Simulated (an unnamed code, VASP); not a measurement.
# TiSeS in two plane-wave programs, part 2 of 2

Aim: how closely do two programs agree when they are given the same cell, functional and k mesh? The cell is taken from a series of runs on this material, whose earlier steps may have relaxed, scaled, displaced or heated it; both programs get it as it stands.

VASP 6.6.1 and the unnamed code.

So far: Starting point; the unnamed code: zone-centre phonons, PBEsol.

### Step 3. VASP: zone-centre phonons, PBEsol

Level of this step: PBEsol, no spin polarisation; plane waves and PAW (Ti_sv, S, Se) (VASP).

The same cell, functional, mesh and smearing now go to VASP, with its own data sets.

Lines of VASP's logs that name or quote its potential files are left out.

The input, INCAR:

```
SYSTEM = TiSeS
PREC = Accurate
ENCUT = 500
EDIFF = 1E-08
NELM = 120
ISMEAR = 1
SIGMA = 0.2
LREAL = .FALSE.
ALGO = Normal
GGA = PS
NBANDS = 18
LASPH = .TRUE.
LORBIT = 11
LWAVE = .FALSE.
LCHARG = .FALSE.
ISIF = 2
IBRION = 8
GGA_COMPAT = .FALSE.
NELMDL = -8
KPAR = 2
```

The input, POSCAR:

```
TiSeS
1.0
    3.3076470199      0.0000000000      0.0000000000
   -1.6538235100      2.8645063459      0.0000000000
    0.0000000000      0.0000000000     30.0000000000
Ti S Se
1 1 1
Direct
    0.0000000000      0.0000000000      0.3352241253
    0.3333333333      0.6666666667      0.3817394008
    0.6666666667      0.3333333333      0.2797031406
```

The input, KPOINTS:

```
Automatic mesh
0
Gamma
15 15 1
0 0 0
```

Potentials, in the order of the species: Ti_sv, S and Se (PBE family, release 64).

Run with:

```console
mpirun -np 2 vasp_std
```

Numbers of over 12 decimals in the logs are rounded to 6 here.

The log of the run:

```text
[banner, memory and clock lines left out]
running    2 mpi-ranks, on    1 nodes
 distrk:  each k-point on    1 cores,    2 groups
 distr:  one band on    1 cores,    1 groups

 POSCAR found type information on POSCAR TiS Se
 POSCAR found :  3 types and       3 ions
|                                                                             |
|               ----> ADVICE to this user running VASP <----                  |
|                                                                             |
|     You enforced a specific xc type in the INCAR file but a different       |
|     [... a line on the potential file left out ...]
|     I HOPE YOU KNOW WHAT YOU ARE DOING!                                     |
|                                                                             |

 LDA part: xc-table for (Slater+PW92), standard interpolation
 POSCAR, INCAR and KPOINTS ok, starting setup
 FFT: planning ... GRIDC
 FFT: planning ... GRID_SOFT
 FFT: planning ... GRID
 WAVECAR not read
 entering main loop
       N       E                     dE             d eps       ncg     rms          rms(c)
DAV:   1     0.169862034818E+03    0.16986E+03   -0.10640E+04  1204   0.986E+02
DAV:   2     0.175652152519E+01   -0.16811E+03   -0.16369E+03  1300   0.239E+02
DAV:   3    -0.220665230535E+02   -0.23823E+02   -0.23662E+02  1718   0.848E+01
DAV:   4    -0.230815070576E+02   -0.10150E+01   -0.10125E+01  1308   0.171E+01
DAV:   5    -0.231527850941E+02   -0.71278E-01   -0.71672E-01  1538   0.375E+00
DAV:   6    -0.231536851422E+02   -0.90005E-03   -0.90000E-03  1396   0.495E-01
DAV:   7    -0.231537118117E+02   -0.26669E-04   -0.26669E-04  1478   0.730E-02
DAV:   8    -0.231537120340E+02   -0.22228E-06   -0.22217E-06  1408   0.776E-03    0.144E+01
DAV:   9    -0.214449426565E+02    0.17088E+01   -0.29566E+01  1168   0.444E+01    0.994E+00
DAV:  10    -0.206483820341E+02    0.79656E+00   -0.19730E+01  1278   0.331E+01    0.604E+00
DAV:  11    -0.202303646931E+02    0.41802E+00   -0.36137E+00  1100   0.155E+01    0.170E+00
DAV:  12    -0.202043665084E+02    0.25998E-01   -0.18337E-01  1090   0.353E+00    0.712E-01
DAV:  13    -0.202003139599E+02    0.40525E-02   -0.13603E-02  1270   0.897E-01    0.426E-01
DAV:  14    -0.201984047322E+02    0.19092E-02   -0.37461E-03  1210   0.448E-01    0.191E-01
[...]
DAV:  27    -0.201989833733E+02   -0.18078E-05   -0.36206E-08  1200   0.139E-03    0.552E-04
DAV:  28    -0.201989861558E+02   -0.27824E-05   -0.64425E-08  1074   0.806E-04    0.295E-04
DAV:  29    -0.201989868892E+02   -0.73348E-06   -0.94789E-09  1052   0.415E-04    0.282E-04
DAV:  30    -0.201989872539E+02   -0.36465E-06   -0.26494E-09   886   0.322E-04    0.836E-05
DAV:  31    -0.201989873758E+02   -0.12195E-06   -0.45067E-10   818   0.128E-04    0.926E-05
DAV:  32    -0.201989874240E+02   -0.48134E-07   -0.12408E-10   738   0.121E-04    0.454E-05
DAV:  33    -0.201989874397E+02   -0.15744E-07    0.20209E-10   718   0.865E-05    0.147E-05
DAV:  34    -0.201989874450E+02   -0.52996E-08    0.28074E-10   622   0.338E-05
   1 F= -.20198987E+02 E0= -.20199571E+02  d E =0.175067E-02
 Linear response reoptimize wavefunctions to high precision
DAV:   1    -0.201989874466E+02   -0.15898E-08    0.30889E-10   770   0.211E-05
DAV:   2    -0.201989874466E+02   -0.25466E-10    0.31447E-10   646   0.870E-06
 Linear response DOF=           6
 Linear response progress:
  Degree of freedom:   1/  6
       N       E                     dE             d eps       ncg     rms          rms(c)
RMM:   1    -0.707599064675E+00   -0.70760E+00    0.12007E+01  4069   0.133E+02
RMM:   2    -0.676052861936E+00    0.31546E-01   -0.31996E-01  7164   0.472E+00    0.238E-01
RMM:   3    -0.673613056990E+00    0.24398E-02   -0.24670E-02  8193   0.107E+00    0.120E-01
[...]
RMM:  22    -0.779364477296E+00    0.11610E-06    0.48047E-07  2285   0.321E-04    0.256E-05
RMM:  23    -0.779364477884E+00   -0.58785E-09    0.43453E-07  2475   0.286E-04    0.356E-05
RMM:  24    -0.779364514366E+00   -0.36483E-07    0.44296E-07  2128   0.271E-04    0.292E-05
RMM:  25    -0.779364535690E+00   -0.21324E-07    0.39659E-07  2354   0.256E-04    0.117E-05
RMM:  26    -0.779364532455E+00    0.32356E-08    0.36937E-07  2415   0.221E-04    0.126E-05
RMM:  27    -0.779364542414E+00   -0.99596E-08    0.36298E-07  2408   0.200E-04    0.170E-05
RMM:  28    -0.779364555024E+00   -0.12610E-07    0.34098E-07  2275   0.184E-04    0.213E-05
RMM:  29    -0.779364582413E+00   -0.27388E-07    0.33822E-07  2600   0.180E-04    0.335E-05
RMM:  30    -0.779364598950E+00   -0.16537E-07    0.30362E-07  2379   0.162E-04    0.423E-05
RMM:  31    -0.779364580585E+00    0.18365E-07    0.30207E-07  2374   0.152E-04    0.391E-05
RMM:  32    -0.779364495199E+00    0.85386E-07    0.26769E-07  2787   0.169E-04    0.136E-05
RMM:  33    -0.779364478113E+00    0.17086E-07    0.25825E-07  2608   0.135E-04    0.762E-06
RMM:  34    -0.779364469425E+00    0.86884E-08    0.22729E-07  2388   0.121E-04    0.605E-06
RMM:  35    -0.779364445380E+00    0.24045E-07    0.22470E-07  2475   0.114E-04    0.271E-06
[...]
RMM:  42    -0.779364411654E+00   -0.38458E-09    0.14678E-07  1698   0.671E-05    0.557E-06
RMM:  43    -0.779364412574E+00   -0.92014E-09    0.13251E-07  1645   0.628E-05    0.707E-06
[...]
RMM:   6    -0.974316860508E-01    0.34975E-04   -0.28373E-05 10210   0.216E-02    0.412E-03
RMM:   7    -0.974425603465E-01   -0.10874E-04   -0.27197E-05 10208   0.111E-02    0.174E-03
RMM:   8    -0.974509108145E-01   -0.83505E-05    0.52341E-06 10657   0.567E-03    0.125E-03
RMM:   9    -0.974551909176E-01   -0.42801E-05   -0.50111E-06 10523   0.310E-03    0.255E-04
RMM:  10    -0.974547148634E-01    0.47605E-06    0.68915E-06 10810   0.168E-03    0.125E-04
RMM:  11    -0.974549499220E-01   -0.23506E-06   -0.46005E-06 10839   0.938E-04    0.103E-04
RMM:  12    -0.974544643372E-01    0.48558E-06    0.66662E-07 10811   0.510E-04    0.473E-05
RMM:  13    -0.974543935082E-01    0.70829E-07   -0.19412E-06 10813   0.297E-04    0.255E-05
RMM:  14    -0.974544006089E-01   -0.71007E-08   -0.86042E-08 11059   0.167E-04    0.119E-05
 first order change of Fermi-energy   0.31835E-03
 force on displaced ion       2 direction 1 :  -5.359   0.000   0.002
 Linear response progress:
  Degree of freedom:   4/  6
       N       E                     dE             d eps       ncg     rms          rms(c)
RMM:   1    -0.170074363776E+00   -0.17007E+00   -0.15604E-01  2386   0.216E+00
RMM:   2    -0.152032420914E+00    0.18042E-01   -0.12204E-02  1987   0.622E-01    0.206E-01
RMM:   3    -0.152365794475E+00   -0.33337E-03   -0.18687E-03  1853   0.317E-01    0.168E-01
RMM:   4    -0.152330357716E+00    0.35437E-04   -0.72576E-04  1886   0.234E-01    0.775E-02
RMM:   5    -0.152456403507E+00   -0.12605E-03   -0.35994E-04  2055   0.111E-01    0.320E-02
RMM:   6    -0.152493314091E+00   -0.36911E-04   -0.12381E-04  2254   0.596E-02    0.182E-02
RMM:   7    -0.152464151617E+00    0.29162E-04   -0.33157E-05  2370   0.310E-02    0.888E-03
RMM:   8    -0.152453046119E+00    0.11105E-04   -0.92128E-06  2266   0.166E-02    0.226E-03
RMM:   9    -0.152460778319E+00   -0.77322E-05   -0.58404E-06  2440   0.790E-03    0.247E-03
RMM:  10    -0.152459222627E+00    0.15557E-05   -0.16231E-06  2410   0.441E-03    0.741E-04
RMM:  11    -0.152457308371E+00    0.19143E-05   -0.37890E-06  2363   0.240E-03    0.296E-04
RMM:  12    -0.152456522103E+00    0.78627E-06   -0.25923E-06  2436   0.125E-03    0.244E-04
RMM:  13    -0.152456022438E+00    0.49966E-06   -0.25466E-06  2208   0.935E-04    0.235E-04
RMM:  14    -0.152455832291E+00    0.19015E-06   -0.92344E-07  2407   0.505E-04    0.365E-05
RMM:  15    -0.152455362382E+00    0.46991E-06    0.64088E-08  2324   0.316E-04    0.530E-05
RMM:  16    -0.152455205382E+00    0.15700E-06    0.43926E-08  2412   0.204E-04    0.185E-05
RMM:  17    -0.152455194021E+00    0.11361E-07   -0.19566E-07  2476   0.113E-04    0.261E-05
RMM:  18    -0.152455205802E+00   -0.11781E-07   -0.47280E-08  2438   0.736E-05    0.525E-06
RMM:  19    -0.152455209286E+00   -0.34845E-08    0.11345E-09  2219   0.569E-05    0.293E-06
 first order change of Fermi-energy  -0.75089E+00
 force on displaced ion       2 direction 3 :   0.000  -0.000 -10.736
 Linear response progress:
  Degree of freedom:   5/  6
       N       E                     dE             d eps       ncg     rms          rms(c)
RMM:   1    -0.763142394776E-01   -0.76314E-01   -0.23722E-02  9953   0.137E+00
RMM:   2    -0.711081222207E-01    0.52061E-02   -0.49105E-03  7915   0.374E-01    0.702E-02
RMM:   3    -0.714241600153E-01   -0.31604E-03   -0.13678E-03  9429   0.137E-01    0.414E-02
RMM:   4    -0.717851820771E-01   -0.36102E-03   -0.28650E-04  9347   0.756E-02    0.765E-03
RMM:   5    -0.717796788755E-01    0.55032E-05   -0.87031E-05 10160   0.336E-02    0.484E-03
RMM:   6    -0.717763933161E-01    0.32856E-05   -0.14927E-05  9857   0.148E-02    0.231E-03
RMM:   7    -0.717784735173E-01   -0.20802E-05   -0.36492E-06  9804   0.788E-03    0.187E-03
RMM:   8    -0.717806135090E-01   -0.21400E-05   -0.18332E-06  9803   0.435E-03    0.726E-04
RMM:   9    -0.717823627106E-01   -0.17492E-05    0.66287E-07 10679   0.230E-03    0.193E-04
RMM:  10    -0.717826326872E-01   -0.26998E-06    0.48304E-07 10813   0.108E-03    0.109E-04
RMM:  11    -0.717829866370E-01   -0.35395E-06    0.22199E-07 10911   0.580E-04    0.296E-05
RMM:  12    -0.717829685098E-01    0.18127E-07    0.42510E-08 11045   0.307E-04    0.192E-05
RMM:  13    -0.717829906550E-01   -0.22145E-07   -0.16737E-08 10834   0.175E-04    0.624E-06
RMM:  14    -0.717829974559E-01   -0.68009E-08    0.20415E-09 11088   0.980E-05    0.568E-06
 first order change of Fermi-energy   0.35507E-03
 force on displaced ion       3 direction 1 :  -3.100   0.000  -0.002
 Linear response progress:
  Degree of freedom:   6/  6
       N       E                     dE             d eps       ncg     rms          rms(c)
RMM:   1    -0.136025319119E+00   -0.13603E+00   -0.40703E-03  2349   0.163E+00
RMM:   2    -0.129134667937E+00    0.68907E-02   -0.50055E-03  1949   0.394E-01    0.130E-01
RMM:   3    -0.129330876219E+00   -0.19621E-03   -0.11194E-03  2088   0.172E-01    0.100E-01
RMM:   4    -0.129504030986E+00   -0.17315E-03   -0.45939E-04  2059   0.151E-01    0.643E-02
RMM:   5    -0.129563478855E+00   -0.59448E-04   -0.15730E-04  2028   0.775E-02    0.154E-02
RMM:   6    -0.129552862208E+00    0.10617E-04   -0.67455E-05  2448   0.385E-02    0.121E-02
RMM:   7    -0.129541943982E+00    0.10918E-04   -0.14077E-05  2311   0.206E-02    0.537E-03
RMM:   8    -0.129542807706E+00   -0.86372E-06   -0.46720E-06  2421   0.102E-02    0.258E-03
RMM:   9    -0.129547113402E+00   -0.43057E-05   -0.66660E-06  2436   0.533E-03    0.805E-04
RMM:  10    -0.129548030751E+00   -0.91735E-06    0.36498E-06  2457   0.272E-03    0.354E-04
RMM:  11    -0.129547955352E+00    0.75399E-07   -0.18838E-06  2404   0.148E-03    0.113E-04
RMM:  12    -0.129547885105E+00    0.70247E-07   -0.55216E-07  2465   0.748E-04    0.442E-05
RMM:  13    -0.129547956249E+00   -0.71143E-07   -0.10793E-06  2428   0.373E-04    0.618E-05
RMM:  14    -0.129548204318E+00   -0.24807E-06   -0.17892E-07  2245   0.283E-04    0.745E-05
RMM:  15    -0.129548212163E+00   -0.78450E-08   -0.41949E-07  2467   0.152E-04    0.107E-05
RMM:  16    -0.129548427318E+00   -0.21516E-06   -0.17407E-07  2173   0.147E-04    0.662E-05
RMM:  17    -0.129548452527E+00   -0.25209E-07   -0.28043E-07  2342   0.852E-05    0.212E-05
RMM:  18    -0.129548454484E+00   -0.19572E-08   -0.14986E-07  2428   0.498E-05    0.349E-06
RMM:  19    -0.129548461888E+00   -0.74039E-08   -0.83583E-08  2476   0.269E-05    0.309E-06
 first order change of Fermi-energy  -0.69160E+00
 force on displaced ion       3 direction 3 :  -0.000  -0.000 -10.007
 Linear response finished
```

From OUTCAR (step 3):

```text
ion  position               nearest neighbor table
   1  0.000  0.000  0.335-   2 2.37   2 2.37   2 2.37   3 2.53   3 2.53   3 2.53
   2  0.333  0.667  0.382-   1 2.37   1 2.37   1 2.37
   3  0.667  0.333  0.280-   1 2.53   1 2.53   1 2.53

  LATTYP: Found a hexagonal cell.
 ALAT       =     3.3076470199
 C/A-ratio  =     9.0698916237

 Subroutine GETGRP returns: Found  6 space group operations
 (whereof  6 operations were pure point group operations)

The static configuration has the point symmetry C_3v.

 Found     27 irreducible k-points:

   k-points           NKPTS =     27   k-points in BZ     NKDIM =     27   number of bands    NBANDS=     18

   dimension x,y,z NGX =    24 NGY =   24 NGZ =  224
   dimension x,y,z NGXF=    48 NGYF=   48 NGZF=  448

   ENCUT  =  500.0 eV  36.75 Ry    6.06 a.u.   6.03  6.03 54.70*2*pi/ulx,y,z

   NELECT =      24.0000    total number of electrons

 k-points in reciprocal lattice and weights: Automatic mesh
   0.00000000  0.00000000  0.00000000       0.004
   0.06666667 -0.00000000  0.00000000       0.027
   0.13333333  0.00000000  0.00000000       0.027
   0.20000000  0.00000000  0.00000000       0.027
   0.26666667  0.00000000  0.00000000       0.027
   0.33333333  0.00000000  0.00000000       0.027
   0.40000000 -0.00000000  0.00000000       0.027
   0.46666667  0.00000000  0.00000000       0.027
   0.06666667  0.06666667  0.00000000       0.027
[...]
0.33333333  0.26666667  0.00000000       0.053
   0.33333333  0.33333333  0.00000000       0.009

 average (electrostatic) potential at core
       1 -84.2385       2 -94.4868       3 -60.9596

  Total        1.6579035      1.6579035      0.0530872     -0.0000000      0.0000000      0.0000000
  in kB        9.3450068      9.3450068      0.2992336     -0.0000000      0.0000000      0.0000000
  external PRESSURE =       6.3297491 kB  Pullay stress =       0.0000000 kB

  energy-cutoff  :      500.00
  volume of cell :      284.24
      direct lattice vectors                 reciprocal lattice vectors
     3.307647020  0.000000000  0.000000000     0.302329721  0.174550146  0.000000000
    -1.653823510  2.864506346  0.000000000     0.000000000  0.349100291  0.000000000
     0.000000000  0.000000000 30.000000000     0.000000000  0.000000000  0.033333333

 POSITION                                       TOTAL-FORCE (eV/Angst)
 -----------------------------------------------------------------------------------
      0.00000      0.00000     10.05672         0.000000     -0.000000      0.008807
     -0.00000      1.90967     11.45218         0.000000     -0.000000      0.018954
      1.65382      0.95484      8.39109        -0.000000      0.000000     -0.027761
 -----------------------------------------------------------------------------------
    total drift:                                0.000000      0.000000     -0.000096

 Eigenvectors and eigenvalues of the dynamical matrix
 ----------------------------------------------------

   1 f  =   11.924701 THz    74.925105 2PiTHz  397.765202 cm-1    49.316578 meV
             X         Y         Z           dx          dy          dz
      0.000000  0.000000 10.056724    -0.000000    0.000000    0.740628
     -0.000000  1.909671 11.452182    -0.000000    0.000000   -0.652387
      1.653824  0.954835  8.391094     0.000000   -0.000000   -0.160813

   2 f  =    7.562640 THz    47.517470 2PiTHz  252.262527 cm-1    31.276553 meV
             X         Y         Z           dx          dy          dz
      0.000000  0.000000 10.056724    -0.000000   -0.000000   -0.387609
     -0.000000  1.909671 11.452182    -0.000000   -0.000000   -0.610328
      1.653824  0.954835  8.391094     0.000000    0.000000    0.690839

   3 f  =    7.553860 THz    47.462300 2PiTHz  251.969634 cm-1    31.240239 meV
             X         Y         Z           dx          dy          dz
      0.000000  0.000000 10.056724     0.542580   -0.147314    0.000000
     -0.000000  1.909671 11.452182    -0.793561    0.215457    0.000000
      1.653824  0.954835  8.391094     0.084929   -0.023059    0.000000

   4 f  =    7.553860 THz    47.462300 2PiTHz  251.969634 cm-1    31.240239 meV
             X         Y         Z           dx          dy          dz
      0.000000  0.000000 10.056724    -0.147314   -0.542580   -0.000000
     -0.000000  1.909671 11.452182     0.215457    0.793561   -0.000000
      1.653824  0.954835  8.391094    -0.023059   -0.084929   -0.000000

   5 f  =    4.307861 THz    27.067090 2PiTHz  143.694780 cm-1    17.815874 meV
             X         Y         Z           dx          dy          dz
      0.000000  0.000000 10.056724    -0.598760    0.162565    0.000000
     -0.000000  1.909671 11.452182    -0.336854    0.091457    0.000000
      1.653824  0.954835  8.391094     0.677763   -0.184015   -0.000000

   6 f  =    4.307861 THz    27.067090 2PiTHz  143.694780 cm-1    17.815874 meV
             X         Y         Z           dx          dy          dz
      0.000000  0.000000 10.056724     0.162565    0.598760    0.000000
     -0.000000  1.909671 11.452182     0.091457    0.336854    0.000000
      1.653824  0.954835  8.391094    -0.184015   -0.677763    0.000000

   7 f/i=    0.001523 THz     0.009569 2PiTHz    0.050801 cm-1     0.006298 meV
             X         Y         Z           dx          dy          dz
      0.000000  0.000000 10.056724     0.000000    0.000000   -0.548843
     -0.000000  1.909671 11.452182     0.000000    0.000000   -0.449322
      1.653824  0.954835  8.391094     0.000000    0.000000   -0.704897

   8 f/i=    0.013789 THz     0.086640 2PiTHz    0.459956 cm-1     0.057027 meV
             X         Y         Z           dx          dy          dz
      0.000000  0.000000 10.056724     0.226312    0.497742    0.000000
     -0.000000  1.909671 11.452182     0.186029    0.409143    0.000000
      1.653824  0.954835  8.391094     0.292390    0.643070    0.000000

   9 f/i=    0.013789 THz     0.086640 2PiTHz    0.459956 cm-1     0.057027 meV
             X         Y         Z           dx          dy          dz
      0.000000  0.000000 10.056724    -0.497742    0.226312    0.000000
     -0.000000  1.909671 11.452182    -0.409143    0.186029    0.000000
      1.653824  0.954835  8.391094    -0.643070    0.292390    0.000000

 ELASTIC MODULI CONTR FROM IONIC RELAXATION (kBar)
 Direction    XX          YY          ZZ          XY          YZ          ZX
 --------------------------------------------------------------------------------
 XX         -98.2547    -62.4081   -159.7843      0.0000     51.3798     -0.0000
 YY         -62.4081    -98.2547   -159.7843      0.0000    -51.3798      0.0000
 ZZ        -159.7843   -159.7843   -322.1109      0.0000     -0.0000      0.0000
 XY           0.0000      0.0000      0.0000    -17.9233      0.0000     46.8152
 YZ          51.3798    -51.3798     -0.0000      0.0000   -160.0368      0.0000
 ZX          -0.0000      0.0000      0.0000     46.8152      0.0000   -129.6690
 --------------------------------------------------------------------------------
```

### Step 4. Side by side

Known differences besides the potentials themselves: the unnamed code cuts the interaction across the vacuum, VASP repeats the sheet without a dipole correction; the data sets hold 34 valence electrons in the unnamed code (on its PAW soft_1 files) and 24 in VASP; the cutoff is 420 eV in the unnamed code and 500 eV in VASP; the unnamed code makes its cores anew for this functional, VASP keeps those of its PBE data sets. Total energies have different zeros and are not compared.

Both answers:

| quantity | unnamed code | VASP | difference |
| --- | --- | --- | --- |
| optical mode 1 to 2 (cm⁻¹) | 142.7 | 143.7 | -0.68 % |
| optical mode 3 to 4 (cm⁻¹) | 251.5 | 252.0 | -0.19 % |
| optical mode 5 (cm⁻¹) | 251.9 | 252.3 | -0.12 % |
| optical mode 6 (cm⁻¹) | 397.2 | 397.8 | -0.15 % |

Modes are paired by rising frequency, not by their patterns, so a pair may set unlike modes beside each other; they are those without the splitting of longitudinal modes. Where the cell holds vacuum, a pressure given here is an average over it and none of the material.

### Step 5. Results

```
r.m.s. difference of the optical zone-centre modes, each program's sorted by frequency (zone-centre phonons, PBEsol) : 0.68 cm⁻¹
difference in optical mode 1 to 2 (zone-centre phonons, PBEsol)                                                      : -0.7 %
```

In words: The r.m.s. difference of the optical zone-centre modes, each program's sorted by frequency is 0.68 cm⁻¹ (zone-centre phonons, PBEsol). The data sets hold unlike numbers of valence electrons (34 in the unnamed code and 24 in VASP), so part of the differences may come from the potentials. Among the rows given in per cent, the largest difference of the zone-centre phonons, PBEsol pair is in optical mode 1 to 2, -0.7 %. How closely two codes agree says nothing of how well the functional describes the real material.

[Lines on the potential files, build, host, timing and source positions are cut from VASP's logs without a mark.]

[Logs are printed without paths, hosts, clocks, repeated set-up lines and the standing remarks that a program may print on its own settings, such as how far it seeks lower states.]

[Hosts, paths, dates, database ids (printed as entryN), source tags and the programs' standing remarks are cut or masked in the printed files.]

[VASP runs that did not converge can be left out without a line of their own.]
